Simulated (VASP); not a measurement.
Method: PBE GGA, VASP's PBE PAW potentials (set 64) (plane waves; VASP).

The input files of a VASP run:

**INCAR**
```
LASPH = T
ISMEAR = 1   # Methfessel-Paxton
LORBIT = 11   # lm-projected
EDIFF = 1E-6
LCHARG = F
PREC = Normal
LVHAR = T
LWAVE = F
LMAXMIX = 6   # l cut-off of mixed one-centre charges
LREAL = F   # projection in real space or not
ALGO = Normal
NELM = 100
ENCUT = 400   # plane-wave cut-off (eV)
GGA = PE
SYSTEM = PtTe2 monolayer
NELMIN = 4
SIGMA = 0.1
```

File KPOINTS:
```
K-points
0
gamma
 12 12 1
0 0 0
```

**POSCAR**
```
PtTe2 monolayer
1
    4.0200664182     0.0000000000    -0.0000000000
   -2.0100332091     3.4814793056     0.0000000000
    0.0000000000     0.0000000000    19.8689916065
Te Pt
2 1
Direct
  0.6666670000   0.3333330000   0.4299176384
  0.3333330000   0.6666670000   0.5700823616
  0.0000000000   0.0000000000   0.5000000000
```

POTCAR, in this order: Te Pt (PBE.64 set). Program: vasp_std. Read from the step before: WAVECAR.

The resulting files:

**OSZICAR**
```
       N       E                     dE             d eps       ncg     rms          rms(c)
DAV:   1    -0.134873843281E+02   -0.13487E+02   -0.50046E-03   577   0.127E+00    0.145E-02
DAV:   2    -0.134873800735E+02    0.42545E-05   -0.19801E-05   647   0.482E-02    0.839E-03
DAV:   3    -0.134873798951E+02    0.17847E-06   -0.19192E-06   558   0.144E-02    0.289E-03
DAV:   4    -0.134873815553E+02   -0.16602E-05   -0.46060E-07   509   0.665E-03    0.166E-03
DAV:   5    -0.134873827261E+02   -0.11708E-05   -0.15628E-07   481   0.557E-03    0.361E-04
DAV:   6    -0.134873827325E+02   -0.63205E-08   -0.13752E-08   488   0.135E-03
   1 F= -.13487383E+02 E0= -.13487523E+02  d E =0.419334E-03
```

OUTCAR:
```
------------------------ aborting loop because EDIFF is reached ----------------------------------------
  FORCE on cell =-STRESS in cart. coord.  units (eV):
  Direction    XX          YY          ZZ          XY          YZ          ZX
  --------------------------------------------------------------------------------------
  Total       -0.0753041     -0.0753041     -0.0923794      0.0000000      0.0000000     -0.0000000
  in kB       -0.4338669     -0.4338668     -0.5322463      0.0000000      0.0000000     -0.0000000
  external PRESSURE =      -0.4666600 kB  Pullay stress =       0.0000000 kB
  volume of cell :      278.08
      direct lattice vectors                 reciprocal lattice vectors
     4.020066418  0.000000000  0.000000000     0.248752109  0.143617111  0.000000000
    -2.010033209  3.481479306  0.000000000     0.000000000  0.287234222  0.000000000
     0.000000000  0.000000000 19.868991606     0.000000000  0.000000000  0.050329681
  FREE ENERGIE OF THE ION-ELECTRON SYSTEM (eV)
  ---------------------------------------------------
  free  energy   TOTEN  =       -13.4873827325 eV

  energy  without entropy=      -13.4878020664  energy(sigma->0) =      -13.48752251

 total charge

# of ion       s       p       d       tot
------------------------------------------
    1        1.386   1.892   0.051   3.330
    2        1.386   1.892   0.051   3.330
    3        0.665   0.645   8.034   9.344
--------------------------------------------------
tot          3.437   4.429   8.137  16.003
```
(Selected blocks of OUTCAR.)

File OUTCAR:
```
 val. band max:       -1.3513400107   @ k =   0.0000   0.0000   0.0000

 cond. band min:      -0.5755806186   @ k =   0.2500   0.2500   0.0000


 Fermi energy:        -1.2970842350

 k-point     1 :       0.0000    0.0000    0.0000
  band No.  band energies     occupation
      1     -14.1331      2.00000
      2     -12.1790      2.00000
      3      -6.3720      2.00000
      4      -6.3672      2.00000
      5      -6.3672      2.00000
      6      -4.6316      2.00000
      7      -4.6316      2.00000
      8      -3.2398      2.00000
      9      -2.0051      2.00000
     10      -1.3514      1.78530
     11      -1.3513      1.78514
     12       0.9758      0.00000
     13       0.9758      0.00000
     14       2.4429      0.00000
     15       2.7266      0.00000

 k-point     2 :       0.0833   -0.0000    0.0000
  band No.  band energies     occupation
      1     -14.0595      2.00000
      2     -12.1766      2.00000
      3      -6.3868      2.00000
      4      -6.3306      2.00000
      5      -6.3081      2.00000
      6      -4.6949      2.00000
      7      -4.6662      2.00000
      8      -3.3786      2.00000
      9      -1.8907      2.00000
     10      -1.6023      2.00014
     11      -1.4146      2.07012
     12       0.4554     -0.00000
     13       0.8654      0.00000
     14       2.6554      0.00000
     15       2.9756      0.00000

 k-point     3 :       0.1667    0.0000    0.0000
  band No.  band energies     occupation
      1     -13.8455      2.00000
      2     -12.1727      2.00000
      3      -6.4194      2.00000
      4      -6.2322      2.00000
      5      -6.1301      2.00000
      6      -4.9353      2.00000
      7      -4.7402      2.00000
      8      -3.7412      2.00000
      9      -2.0897      2.00000
     10      -1.6474      2.00001
     11      -1.6262      2.00003
     12      -0.3696     -0.00000
     13       0.6891     -0.00000
     14       3.0698      0.00000
     15       3.2288      0.00000
...
```

Unless said otherwise, spin-orbit coupling is left out, though it shifts the bands of the heavy elements here.

The cell is a sheet with vacuum, built from PtTe2 (1T layered).
